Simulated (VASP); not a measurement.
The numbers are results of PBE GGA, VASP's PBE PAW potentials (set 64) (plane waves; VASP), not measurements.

VASP input:

INCAR:
```
ALGO=Normal
EDIFF=1E-6
EDIFFG=-0.02
ENCUT=500
GGA=PE
IBRION=2
ISIF=3
ISMEAR=0
LASPH=.True.
LCHARG=.False.
LREAL=.False.
LWAVE=.False.
NELM=100
NSW=40
PREC=Accurate
PSTRESS=100
SIGMA=0.05
SYSTEM=Na2S
```

KPOINTS:
```
Regular mesh
0
Gamma
  6 6 6
```

File POSCAR:
```
Na2S
1.0
  0.0000000000   3.0522219065   3.0522219065
  3.0522219065   0.0000000000   3.0522219065
  3.0522219065   3.0522219065   0.0000000000
Na S
2 1
Cartesian
  1.5261109532   1.5261109532   1.5261109532
  4.5783328597   4.5783328597   4.5783328597
  0.0000000000   0.0000000000   0.0000000000
```

POTCAR, in this order: Na_pv S (PBE.64 set). Program: vasp_std.

The resulting files:

File OSZICAR:
```
       N       E                     dE             d eps       ncg     rms          rms(c)
DAV:   1     0.156298344676E+03    0.15630E+03   -0.10844E+04   454   0.156E+03
DAV:   2     0.151945392140E+01   -0.15478E+03   -0.15221E+03   472   0.392E+02
DAV:   3    -0.102455825083E+02   -0.11765E+02   -0.11729E+02   538   0.104E+02
DAV:   4    -0.104598479969E+02   -0.21427E+00   -0.21405E+00   568   0.150E+01
DAV:   5    -0.104639720824E+02   -0.41241E-02   -0.41238E-02   566   0.205E+00    0.403E+00
DAV:   6    -0.967475432166E+01    0.78922E+00   -0.16041E+00   606   0.742E+00    0.355E+00
DAV:   7    -0.960606159214E+01    0.68693E-01   -0.29304E-01   472   0.306E+00    0.220E+00
DAV:   8    -0.961316850284E+01   -0.71069E-02   -0.12920E-02   484   0.133E+00    0.297E-01
DAV:   9    -0.961458121621E+01   -0.14127E-02   -0.40493E-03   550   0.675E-01    0.122E-01
DAV:  10    -0.961475418780E+01   -0.17297E-03   -0.78289E-04   468   0.208E-01    0.497E-02
DAV:  11    -0.961478353096E+01   -0.29343E-04   -0.75675E-05   484   0.112E-01    0.391E-02
DAV:  12    -0.961478869444E+01   -0.51635E-05   -0.17526E-05   490   0.247E-02    0.212E-02
DAV:  13    -0.961478829963E+01    0.39480E-06   -0.11141E-06   440   0.639E-03
   1 F= -.60652838E+01 E0= -.60652838E+01  d E =-.606528E+01
```

### OUTCAR
```
------------------------ aborting loop because EDIFF is reached ----------------------------------------
  FORCE on cell =-STRESS in cart. coord.  units (eV):
  Direction    XX          YY          ZZ          XY          YZ          ZX
  --------------------------------------------------------------------------------------
  Total        3.5340002      3.5340002      3.5340002      0.0000000      0.0000000      0.0000000
  in kB       99.5631985     99.5631985     99.5631985      0.0000000      0.0000000      0.0000000
  external PRESSURE =      -0.4368015 kB  Pullay stress =     100.0000000 kB
  volume of cell :       56.87
      direct lattice vectors                 reciprocal lattice vectors
     0.000000000  3.052221906  3.052221906    -0.163815088  0.163815088  0.163815088
     3.052221906  0.000000000  3.052221906     0.163815088 -0.163815088  0.163815088
     3.052221906  3.052221906  0.000000000     0.163815088  0.163815088 -0.163815088
 POSITION                                       TOTAL-FORCE (eV/Angst)
 -----------------------------------------------------------------------------------
      1.52611      1.52611      1.52611        -0.000000     -0.000000     -0.000000
      4.57833      4.57833      4.57833         0.000000      0.000000      0.000000
      0.00000      0.00000      0.00000        -0.000000     -0.000000     -0.000000
 -----------------------------------------------------------------------------------
    total drift:                               -0.000000     -0.000000      0.000000
  FREE ENERGIE OF THE ION-ELECTRON SYSTEM (eV)
  ---------------------------------------------------
  free  energy   TOTEN  =        -9.6147882996 eV

  energy  without entropy=       -9.6147882996  energy(sigma->0) =       -9.61478830
  enthalpy is  TOTEN    =        -6.0652838214 eV   P V=        3.5495044783

 reached required accuracy - stopping structural energy minimisation
```
(Selected blocks of OUTCAR.)

File OUTCAR:
```
 val. band max:        1.2016156754   @ k =   0.0000   0.0000   0.0000

 cond. band min:       4.4449857225   @ k =   0.0000   0.0000   0.0000


 Fermi energy:         1.4380417920

 k-point     1 :       0.0000    0.0000    0.0000
  band No.  band energies     occupation
      1     -20.6685      2.00000
      2     -20.6685      2.00000
      3     -20.6685      2.00000
      4     -20.5668      2.00000
      5     -20.5668      2.00000
      6     -20.5668      2.00000
      7      -9.2776      2.00000
      8       1.2016      2.00000
      9       1.2016      2.00000
     10       1.2016      2.00000
     11       4.4450      0.00000
     12       9.6770      0.00000
     13       9.6770      0.00000
     14       9.6770      0.00000

 k-point     2 :       0.1667    0.0000    0.0000
  band No.  band energies     occupation
      1     -20.6650      2.00000
      2     -20.6623      2.00000
      3     -20.6623      2.00000
      4     -20.5788      2.00000
      5     -20.5742      2.00000
      6     -20.5741      2.00000
      7      -9.1768      2.00000
      8       0.5113      2.00000
      9       1.1666      2.00000
     10       1.1666      2.00000
     11       5.2986      0.00000
     12       9.3950      0.00000
     13       9.7262      0.00000
     14       9.7262      0.00000

 k-point     3 :       0.3333    0.0000    0.0000
  band No.  band energies     occupation
      1     -20.6549      2.00000
      2     -20.6449      2.00000
      3     -20.6449      2.00000
      4     -20.6060      2.00000
      5     -20.5939      2.00000
      6     -20.5939      2.00000
      7      -8.9647      2.00000
      8      -0.4300      2.00000
      9       1.0996      2.00000
     10       1.0996      2.00000
     11       6.4692      0.00000
     12       8.8388      0.00000
     13       9.0928      0.00000
     14       9.0928      0.00000

 k-point     4 :       0.5000    0.0000    0.0000
  band No.  band energies     occupation
...
```

The compound is Na2S in the antifluorite structure. It was relaxed first under an external pressure of 10 GPa.
